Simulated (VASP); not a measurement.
Data:

```xyz
8
Lattice="4.7413 0.0000 0.0000 0.0000 6.7052 0.0000 0.0000 0.0000 24.7218" Properties=species:S:1:pos:R:3 pbc="T T T"
K      0.0000     0.0000     8.9671
K      2.3707     3.3526    11.0636
K      0.0000     0.0000    13.6582
K      2.3707     3.3526    15.7547
Br     2.3707     0.0000    11.1591
Br     0.0000     3.3526     8.8235
Br     2.3707     0.0000    15.8983
Br     0.0000     3.3526    13.5627
```

Computed with PBE GGA, VASP's PBE PAW potentials (set 64) (plane waves; VASP). Numerical set-up: PREC = Normal, 400 eV cut-off, 4×3×1 Γ-centred mesh, Gaussian smearing of 0.050 eV, potentials K_sv Br.

Problem. Estimate the energy per atom (σ→0), band gap (on the k-mesh) with the smallest direct gap where there is one.

Solution. 
| Item | Value |
|---|---|
| band gap (on the k-mesh) | 3.82 eV |
| smallest direct gap (on the k-mesh) | 3.82 eV |
| energy per atom (σ→0) | -3.006 eV/atom |

Total energies compare only between runs with the same potentials, cut-off and functional.

The cell is a thin slab with vacuum, built from KBr (rock salt): (110) face.
